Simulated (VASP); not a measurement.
# CdBr2 (I4/mmm) in VASP: single point with HSE06

Aim: the single point of CdBr2 with HSE06.

Everything below comes from runs of VASP 6.6.1. Logs are shortened: lines on timing, memory, paths and dates and some standing lists are left out, and cuts for length are marked.

## (1) The cell of the first run

It takes space group I4/mmm (No. 139, tetragonal). The conventional cell has a = 5.055 Å, b = 5.055 Å, c = 6.897 Å, α = 90.00°, β = 90.00°, γ = 90.00°. Within 4.0 Å of Cd (site symmetry 4/mmm) lie 8 Br at 3.06 Å. Within 4.0 Å of Br (site symmetry -4m2) lie 4 Cd at 3.06 Å and 6 Br at 3.45 to 3.57 Å.

## (2) Single point, HSE06 (epitaxial xy strain +3.0%)

POSCAR

```
CdBr2
1.0
    0.0000000000      3.5745423036      3.4484412485
    3.5745423036      0.0000000000      3.4484412485
    3.5745423036      3.5745423036      0.0000000000
Cd Br
1 2
Direct
    0.0000000000      0.0000000000      0.0000000000
    0.2500000000      0.2500000000      0.2500000000
    0.7500000000      0.7500000000      0.7500000000
```

INCAR.step1

```
PREC     = Accurate       # precision mode
ENCUT    = 520            # plane-wave cutoff, eV
EDIFF    = 1E-5           # SCF threshold, eV
ISMEAR   = -1             # smearing method
SIGMA    = 0.02           # smearing width, eV
LREAL    = F              # projectors in reciprocal space
LASPH    = T              # aspherical terms in the spheres
NELM     = 60             # most SCF steps
ALGO     = Normal         # electronic algorithm
ISIF     = 2              # what is computed and relaxed
LWAVE    = T              # write WAVECAR
GGA      = PE             # functional
NBANDS   = 20             # bands
```

INCAR.step2

```
PREC     = Accurate       # precision mode
ENCUT    = 520            # plane-wave cutoff, eV
EDIFF    = 1E-6           # SCF threshold, eV
ISMEAR   = -1             # smearing method
SIGMA    = 0.02           # smearing width, eV
LREAL    = F              # projectors in reciprocal space
LASPH    = T              # aspherical terms in the spheres
NELM     = 60             # most SCF steps
ALGO     = Normal         # electronic algorithm
ISIF     = 2              # what is computed and relaxed
LWAVE    = F              # write WAVECAR
LCHARG   = T              # write CHGCAR
GGA      = PE             # functional
LHFCALC  = T              # exact exchange
HFSCREEN = 0.2079         # screening, 1/A
PRECFOCK = Normal       
LELF     = T              # ELF
LVHAR    = T            
ISTART   = 1            
NBANDS   = 20             # bands
```

KPOINTS

```
regular mesh
0
Gamma
  4 4 4
```

Potentials or basis: VASP PAW PBE potentials, release 64 (Cd, Br).

Run with:

```console
cat potpaw_PBE.64/Cd/POTCAR potpaw_PBE.64/Br/POTCAR > POTCAR
cp INCAR.step1 INCAR
mpirun -np 1 vasp_std > vasp.out
cp INCAR.step2 INCAR
mpirun -np 1 vasp_std > vasp.out
```

OUTCAR:

```text
PREC = Accurate
   ENCUT = 520
   EDIFF = 1E-6
   ISMEAR = -1
   LREAL = F
   LASPH = T
   NELM = 60
   ISIF = 2
   GGA = PE
   LHFCALC = T
   HFSCREEN = 0.2079
   PRECFOCK = Normal
   ISTART = 1

 ion  position               nearest neighbor table
   1  0.000  0.000  0.000-   3 3.06   3 3.06   2 3.06   3 3.06   2 3.06   2 3.06   3 3.06   2 3.06

   2  0.250  0.250  0.250-   1 3.06   1 3.06   1 3.06   1 3.06
   3  0.750  0.750  0.750-   1 3.06   1 3.06   1 3.06   1 3.06

  LATTYP: Found a body centered tetragonal cell.
 ALAT       =     5.0551662050
 C/A-ratio  =     1.3643235884

  Lattice vectors:

 A1 = (   0.0000000000,  -3.5745423036,  -3.4484412485)
 A2 = (   0.0000000000,   3.5745423036,  -3.4484412485)
 A3 = (   3.5745423036,   0.0000000000,   3.4484412485)

Analysis of symmetry for initial positions (statically):
=====================================================================
 Subroutine PRICEL returns:
 Original cell was already a primitive cell.

 Routine SETGRP: Setting up the symmetry group for a
 body centered tetragonal supercell.

 Subroutine GETGRP returns: Found 16 space group operations
 (whereof 16 operations were pure point group operations)
 out of a pool of 16 trial point group operations.

The static configuration has the point symmetry D_4h.

Analysis of symmetry for dynamics (positions and initial velocities):
=====================================================================
 Subroutine PRICEL returns:
 Original cell was already a primitive cell.

 Routine SETGRP: Setting up the symmetry group for a
 body centered tetragonal supercell.

 Subroutine GETGRP returns: Found 16 space group operations
 (whereof 16 operations were pure point group operations)
 out of a pool of 16 trial point group operations.

The dynamic configuration has the point symmetry D_4h.

 Subroutine INISYM returns: Found 16 space group operations
 (whereof 16 operations are pure point group operations),
 and found     1 'primitive' translations

----------------------------------------------------------------------------------------

                                     Primitive cell

  volume of cell :      88.1239

  direct lattice vectors                    reciprocal lattice vectors
     0.000000000  3.574542304  3.448441249    -0.139878048  0.139878048  0.144993046
     3.574542304  0.000000000  3.448441249     0.139878048 -0.139878048  0.144993046
     3.574542304  3.574542304  0.000000000     0.139878048  0.139878048 -0.144993046

  length of vectors
     4.966799747  4.966799747  5.055166205     0.245264592  0.245264592  0.245264592

  position of ions in fractional coordinates (direct lattice)
     0.000000000  0.000000000  0.000000000
     0.250000000  0.250000000  0.250000000
     0.750000000  0.750000000  0.750000000

  ion indices of the primitive-cell ions
   primitive index   ion index
                 1           1
                 2           2
                 3           3

----------------------------------------------------------------------------------------

 KPOINTS: regular mesh

Automatic generation of k-mesh.
 Grid dimensions read from file:
 generate k-points for:    4    4    4

 Generating k-lattice:

  Cartesian coordinates                     Fractional coordinates (reciprocal lattice)
    -0.034969512  0.034969512  0.036248261     0.250000000  0.000000000  0.000000000
     0.034969512 -0.034969512  0.036248261     0.000000000  0.250000000  0.000000000
     0.034969512  0.034969512 -0.036248261    -0.000000000 -0.000000000  0.250000000

  Length of vectors
     0.061316148  0.061316148  0.061316148

  Shift w.r.t. Gamma in fractional coordinates (k-lattice)
     0.000000000  0.000000000  0.000000000

 Subroutine IBZKPT returns following result:
 ===========================================

 Found     13 irreducible k-points:

 Following reciprocal coordinates:
            Coordinates               Weight
  0.000000  0.000000  0.000000      1.000000
  0.250000  0.000000  0.000000      8.000000
  0.500000  0.000000  0.000000      4.000000
  0.250000  0.250000  0.000000      2.000000
  0.500000  0.250000  0.000000      8.000000
 -0.250000  0.250000  0.000000      4.000000
  0.500000  0.500000  0.000000      1.000000
  0.250000  0.000000  0.250000      4.000000
  0.500000  0.000000  0.250000     16.000000
 -0.250000  0.000000  0.250000      8.000000
 -0.250000  0.500000  0.250000      4.000000
  0.500000  0.000000  0.500000      2.000000
 -0.250000  0.250000  0.500000      2.000000
   k-points           NKPTS =     13   k-points in BZ     NKDIM =     64   number of bands    NBANDS=     20
   number of dos      NEDOS =    301   number of ions     NIONS =      3
   total plane-waves  NPLWV =  64000
   dimension x,y,z NGX =    40 NGY =   40 NGZ =   40
   dimension x,y,z NGXF=    80 NGYF=   80 NGZF=   80
   ions per type =               1   2
   NGX,Y,Z   is equivalent  to a cutoff of  13.39, 13.39, 13.15 a.u.
   NGXF,Y,Z  is equivalent  to a cutoff of  26.78, 26.78, 26.31 a.u.
 SYSTEM =  unknown system
   PREC   = accura    normal or accurate (medium, high low for compatibility)
   ISTART =      1    job   : 0-new  1-cont  2-samecut
   ICHARG =      0    charge: 1-file 2-atom 10-const
   ISPIN  =      1    spin polarized calculation?
   LNONCOLLINEAR =      F non collinear calculations
   LSORBIT =      F    spin-orbit coupling
   LASPH  =      T    aspherical Exc in radial PAW
   ENCUT  =  520.0 eV  38.22 Ry    6.18 a.u.   9.23  9.23  9.40*2*pi/ulx,y,z
   NELM   =     60;   NELMIN=  2; NELMDL=  0     # of ELM steps
   EDIFF  = 0.1E-05   stopping-criterion for ELM
   LREAL  =      F    real-space projection
   EDIFFG = 0.1E-04   stopping-criterion for IOM
   NSW    =      0    number of steps for IOM
   IBRION =     -1    ionic relax: 0-MD 1-quasi-New 2-CG
   NFREE  =      0    steps in history (QN), initial steepest desc. (CG)
   ISIF   =      2    stress and relaxation
   ISYM   =      3    0-nonsym 1-usesym 2-fastsym
   POTIM  = 0.5000    time-step for ionic-motion
   TEBEG  =    0.0;   TEEND  =   0.0 temperature during run
   PSTRESS=    0.0 pullay stress
   NELECT =      26.0000    total number of electrons
   NUPDOWN=      -1.0000    fix difference up-down
   EMIN   =  10.00;   EMAX   =-10.00  energy-range for DOS
   EFERMI =   0.00;   METHOD = LEGACY
   ISMEAR =    -1;   SIGMA  =   0.02  broadening in eV -4-tet -1-fermi 0-gaus
   EFERMI_NEDOS =   21; number of points for ismear=-14 and -15
   IALGO  =     38    algorithm
   IMIX   =      1    mixing-type and parameters
     AMIX     =   0.40;   BMIX     =  1.00
     AMIX_MAG =   1.60;   BMIX_MAG =  1.00
  volume/ion in A,a.u.               =      29.37       198.23
  Fermi-wavevector in a.u.,A,eV,Ry     =   1.089853  2.059524 16.160731  1.187780
  Thomas-Fermi vector in A             =   2.226065
   LORBIT       =      0    0 simple, 1 ext, 2 COOP (PROOUT), +10 PAW based schemes
   GGA     = PE    functional components
   LHFCALC =     T    Hartree Fock is set to
   PRECFOCK=normal    Normal, Fast or Accurate (Low or Medium for compatibility)
   ENCUT4O =  -1.0   cutoff for four orbital integrals eV
   NKREDX  =     1    reduce k-point grid by
   NKREDY  =     1    reduce k-point grid by
   NKREDZ  =     1    reduce k-point grid by
   AEXX    =    0.2500 exact exchange contribution
   HFSCREEN=    0.2079 screening length (either q_TF or 0.3 A-1)
   HFSCREENC=   0.2079 screening length for correlation (either q_TF or 0.3 A-1)
   ENCUTFOCK=  -1.0 apply spherical cutoff to Coloumb kernel
   IVDW    =     0    specifies the selected vdW correction
   LEPSILON=     F    determine dielectric tensor
   LRPA    =     F    only Hartree local field effects (RPA)
 non-spin polarized calculation
  energy-cutoff  :      520.00
  volume of cell :       88.12
 maximum number of plane-waves:      2392
 NGX is ok and might be reduce to    40
  NGX = 28; NGY = 28; NGZ = 30

 number of electron      26.0000000 magnetization

 Free energy of the ion-electron system (eV)
  ---------------------------------------------------
  ext. energy  EPLUGINS =         0.00000000
  ---------------------------------------------------
  free energy    TOTEN  =        -7.50494832 eV

  energy without entropy =       -7.50494832  energy(sigma->0) =       -7.50494832

 E-fermi :   0.4355     XC(G=0):  -7.2386

 val. band max:       -0.0514543613   @ k =   0.5000   0.5000   0.0000
 cond. band min:       0.9878577707   @ k =   0.0000   0.0000   0.0000
 fundamental gap:      1.0393121320
 Fermi energy:         0.4355498296

 k-point     1 :       0.0000    0.0000    0.0000
  band No.  band energies     occupation
      1     -15.7088      2.00000
      2     -14.3878      2.00000
      3      -9.3289      2.00000
      4      -9.3289      2.00000
      5      -9.3255      2.00000
      6      -9.1598      2.00000
[... 12 lines left out ...]
     19       9.1795      0.00000
     20       9.3535      0.00000

 k-point     2 :       0.2500    0.0000    0.0000
  band No.  band energies     occupation
      1     -15.5098      2.00000
      2     -14.5969      2.00000
      3      -9.3052      2.00000
      4      -9.3019      2.00000
      5      -9.1917      2.00000
      6      -9.1614      2.00000
[... 12 lines left out ...]
     19      10.1407      0.00000
     20      11.0154      0.00000

 k-point     3 :       0.5000    0.0000    0.0000
  band No.  band energies     occupation
      1     -15.0840      2.00000
      2     -15.0212      2.00000
      3      -9.2863      2.00000
      4      -9.2816      2.00000
      5      -9.1583      2.00000
      6      -9.1496      2.00000
[... 12 lines left out ...]
     19      10.5805      0.00000
     20      10.6299      0.00000

 k-point     4 :       0.2500    0.2500    0.0000
  band No.  band energies     occupation
      1     -15.4326      2.00000
      2     -14.6653      2.00000
      3      -9.2829      2.00000
      4      -9.2829      2.00000
      5      -9.1777      2.00000
      6      -9.1571      2.00000
[... 176 lines left out ...]
 k-point    12 :       0.5000    0.0000    0.5000
  band No.  band energies     occupation
      1     -15.2315      2.00000
      2     -14.8014      2.00000
      3      -9.2348      2.00000
      4      -9.2257      2.00000
      5      -9.1915      2.00000
      6      -9.1454      2.00000
[... 12 lines left out ...]
     19      10.2254      0.00000
     20      10.6118      0.00000

 k-point    13 :      -0.2500    0.2500    0.5000
  band No.  band energies     occupation
      1     -15.0253      2.00000
      2     -15.0253      2.00000
      3      -9.2345      2.00000
      4      -9.1763      2.00000
      5      -9.1580      2.00000
      6      -9.1490      2.00000
[... 12 lines left out ...]
     19      11.5917      0.00000
     20      11.5917      0.00000

------------------------ aborting loop because EDIFF is reached ----------------------------------------

  FORCE on cell =-STRESS in cart. coord.  units (eV):
  Direction    XX          YY          ZZ          XY          YZ          ZX
  --------------------------------------------------------------------------------------
  -------------------------------------------------------------------------------------
  Total       -1.5895393     -1.5895393      0.0797009      0.0000000     -0.0000000      0.0000000
  in kB      -28.8993543    -28.8993543      1.4490391      0.0000000     -0.0000000      0.0000000
  external PRESSURE =     -18.7832232 kB  Pullay stress =       0.0000000 kB

 VOLUME and BASIS-vectors are now :
 -----------------------------------------------------------------------------
  energy-cutoff  :      520.00
  volume of cell :       88.12
      direct lattice vectors                 reciprocal lattice vectors
     0.000000000  3.574542304  3.448441249    -0.139878048  0.139878048  0.144993046
     3.574542304  0.000000000  3.448441249     0.139878048 -0.139878048  0.144993046
     3.574542304  3.574542304  0.000000000     0.139878048  0.139878048 -0.144993046

 POSITION                                       TOTAL-FORCE (eV/Angst)
 -----------------------------------------------------------------------------------
      0.00000      0.00000      0.00000         0.000000      0.000000      0.000000
      1.78727      1.78727      1.72422         0.000000      0.000000      0.000000
      5.36181      5.36181      5.17266        -0.000000     -0.000000     -0.000000
 -----------------------------------------------------------------------------------
    total drift:                               -0.000000     -0.000000     -0.000000

  FREE ENERGIE OF THE ION-ELECTRON SYSTEM (eV)
  ---------------------------------------------------
  free  energy   TOTEN  =        -7.5049483225 eV

  energy  without entropy=       -7.5049483225  energy(sigma->0) =       -7.50494832
```

Run time: 49 min. Hardware: 1 thread of Intel Xeon Platinum 8375C at 2.90GHz (Ice Lake), shared host; peak memory 0.36 GiB.

Results:

- Free energy: -7.5049 eV
- Pressure: -1.9 GPa
- Band gap on the k mesh: 1.04 eV (least direct gap 1.84 eV)

Levels at points of the mesh, in eV from the valence-band top:
```csv
k point,band 11,band 12,band 13,band 14,band 15,band 16
"(0.00, 0.00, 0.00)",-1.22,-1.22,-0.80,1.04,5.66,5.68
"(0.50, 0.00, 0.00)",-2.32,-1.79,-1.76,3.71,7.61,7.83
"(0.50, 0.50, 0.00)",-0.43,-0.43,0.00,2.53,5.92,8.85
"(0.50, 0.00, 0.50)",-0.51,-0.27,-0.17,2.80,6.03,8.76
```

Caveat: the cell differs from its parent crystal (epitaxial xy strain +3.0%); the structure was generated, so it needn't be the stable form of CdBr2; the PAW data sets were made with another functional, which shifts forces and pressure a little.
